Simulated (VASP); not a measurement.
All values below come from PBE GGA, VASP's PBE PAW potentials (set 64) (plane waves; VASP).

Input for VASP

File POSCAR:
```
MnSi
1
    4.4842500000     0.0000000000     0.0000000000
    0.0000000000     4.4842500000     0.0000000000
    0.0000000000     0.0000000000     4.4842500000
Mn Si
4 4
Direct
  0.3635400000   0.1364600000   0.8635400000
  0.1364600000   0.8635400000   0.3635400000
  0.8635400000   0.3635400000   0.1364600000
  0.6364600000   0.6364600000   0.6364600000
  0.6542200000   0.8457800000   0.1542200000
  0.8457800000   0.1542200000   0.6542200000
  0.1542200000   0.6542200000   0.8457800000
  0.3457800000   0.3457800000   0.3457800000
```

File KPOINTS:
```
K-points
0
gamma
  6 6 6
0.5 0.5 0.5
```

### INCAR
```
! general
SYSTEM =MnSi
PREC   =Accurate
ENCUT  =300   ! plane-wave cut-off (eV)
LREAL  =.FALSE.   ! projection in real space or not
LASPH  =.TRUE.   ! aspherical one-centre terms

! electronic loop
EDIFF  =1E-6   ! SCF stop (eV)
NELM   =100   ! most electronic steps
ALGO   =Normal
LMAXMIX=4   ! l cut-off of mixed one-centre charges

! smearing
ISMEAR =0   ! Gaussian
SIGMA  =0.136

! functional
GGA    =PE   ! PBE

! spin
ISPIN  =2   ! spin-polarised

! ions
ISIF   =2   ! forces and stress, cell fixed

! output
LWAVE  =.FALSE.
LCHARG =.FALSE.
LORBIT =11
```

POTCAR, in this order: Mn_pv Si (PBE.64 set). Program: vasp_std. The INCAR's line for the spin-polarised start is left out here.

Output

File OSZICAR:
```
       N       E                     dE             d eps       ncg     rms          rms(c)
DAV:   1     0.629730529990E+03    0.62973E+03   -0.26602E+04  2288   0.120E+03
DAV:   2    -0.197882914354E+02   -0.64952E+03   -0.61568E+03  2128   0.402E+02
DAV:   3    -0.643448823461E+02   -0.44557E+02   -0.43192E+02  2456   0.118E+02
DAV:   4    -0.654057597091E+02   -0.10609E+01   -0.10558E+01  2440   0.177E+01
DAV:   5    -0.654244654670E+02   -0.18706E-01   -0.18702E-01  2440   0.251E+00    0.423E+01
DAV:   6    -0.663332977658E+02   -0.90883E+00   -0.92032E+01  2352   0.724E+01    0.260E+01
DAV:   7    -0.615947891785E+02    0.47385E+01   -0.36288E+01  2280   0.469E+01    0.108E+01
DAV:   8    -0.614264388280E+02    0.16835E+00   -0.21534E+00  2440   0.880E+00    0.300E+00
DAV:   9    -0.613989347003E+02    0.27504E-01   -0.21759E-01  2432   0.314E+00    0.158E+00
DAV:  10    -0.614003465551E+02   -0.14119E-02   -0.12265E-02  2384   0.763E-01    0.689E-01
DAV:  11    -0.614000092841E+02    0.33727E-03   -0.50546E-03  2456   0.345E-01    0.194E-01
DAV:  12    -0.614001028284E+02   -0.93544E-04   -0.50432E-04  2400   0.161E-01    0.104E-01
DAV:  13    -0.614001360769E+02   -0.33248E-04   -0.59367E-05  2392   0.555E-02    0.369E-02
DAV:  14    -0.614001415355E+02   -0.54586E-05   -0.91535E-06  2296   0.207E-02    0.138E-02
DAV:  15    -0.614001404635E+02    0.10720E-05   -0.22963E-06  1784   0.106E-02    0.564E-03
DAV:  16    -0.614001394717E+02    0.99173E-06   -0.52561E-07  1168   0.493E-03
   1 F= -.61400139E+02 E0= -.61381235E+02  d E =-.378081E-01  mag=     3.8243
```

File OUTCAR:
```
------------------------ aborting loop because EDIFF is reached ----------------------------------------
  FORCE on cell =-STRESS in cart. coord.  units (eV):
  Direction    XX          YY          ZZ          XY          YZ          ZX
  --------------------------------------------------------------------------------------
  Total        2.3923788      2.3923788      2.3923788     -0.0000000     -0.0000000      0.0000000
  in kB       42.5080389     42.5080389     42.5080389     -0.0000000     -0.0000000      0.0000000
  external PRESSURE =      42.5080389 kB  Pullay stress =       0.0000000 kB
  volume of cell :       90.17
      direct lattice vectors                 reciprocal lattice vectors
     4.484250000  0.000000000  0.000000000     0.223002732  0.000000000  0.000000000
     0.000000000  4.484250000  0.000000000     0.000000000  0.223002732  0.000000000
     0.000000000  0.000000000  4.484250000     0.000000000  0.000000000  0.223002732
 POSITION                                       TOTAL-FORCE (eV/Angst)
 -----------------------------------------------------------------------------------
      1.63020      0.61192      3.87233        -0.061457      0.061457     -0.061457
      0.61192      3.87233      1.63020         0.061457     -0.061457     -0.061457
      3.87233      1.63020      0.61192        -0.061457     -0.061457      0.061457
      2.85405      2.85405      2.85405         0.061457      0.061457      0.061457
      2.93369      3.79269      0.69156         0.034112     -0.034112      0.034112
      3.79269      0.69156      2.93369        -0.034112      0.034112      0.034112
      0.69156      2.93369      3.79269         0.034112      0.034112     -0.034112
      1.55056      1.55056      1.55056        -0.034112     -0.034112     -0.034112
 -----------------------------------------------------------------------------------
    total drift:                               -0.000003     -0.000006      0.000000
  FREE ENERGIE OF THE ION-ELECTRON SYSTEM (eV)
  ---------------------------------------------------
  free  energy   TOTEN  =       -61.4001394717 eV

  energy  without entropy=      -61.3623314057  energy(sigma->0) =      -61.38123544

 total charge

# of ion       s       p       d       tot
------------------------------------------
    1        0.342   6.405   5.307  12.054
    2        0.342   6.405   5.307  12.054
    3        0.342   6.405   5.307  12.054
    4        0.342   6.405   5.307  12.054
    5        0.745   0.925   0.000   1.671
    6        0.745   0.925   0.000   1.671
    7        0.745   0.925   0.000   1.671
    8        0.745   0.925   0.000   1.671
--------------------------------------------------
tot          4.349  29.321  21.230  54.900

 magnetization (x)

# of ion       s       p       d       tot
------------------------------------------
    1        0.001   0.007   1.001   1.009
    2        0.001   0.007   1.001   1.009
    3        0.001   0.007   1.001   1.009
    4        0.001   0.007   1.001   1.009
    5       -0.012  -0.033   0.000  -0.045
    6       -0.012  -0.033   0.000  -0.045
    7       -0.012  -0.033   0.000  -0.045
    8       -0.012  -0.033   0.000  -0.045
--------------------------------------------------
tot         -0.046  -0.104   4.005   3.856
```
(Selected blocks of OUTCAR.)

At this cut-off the stress carries a Pulay error, which pulls relaxed volumes low.  The run has a spin-polarised start. Other spin orders were not tried in this run.

The structure comes from a computed database's MnSi entry; how it stands against other phases isn't given here. The cell was not relaxed at this level. The run is one of a series of settings (KPOINTS 6×6×6 Γ-centred mesh shifted by (0.5, 0.5, 0.5) against the base run), some of them coarse on purpose.
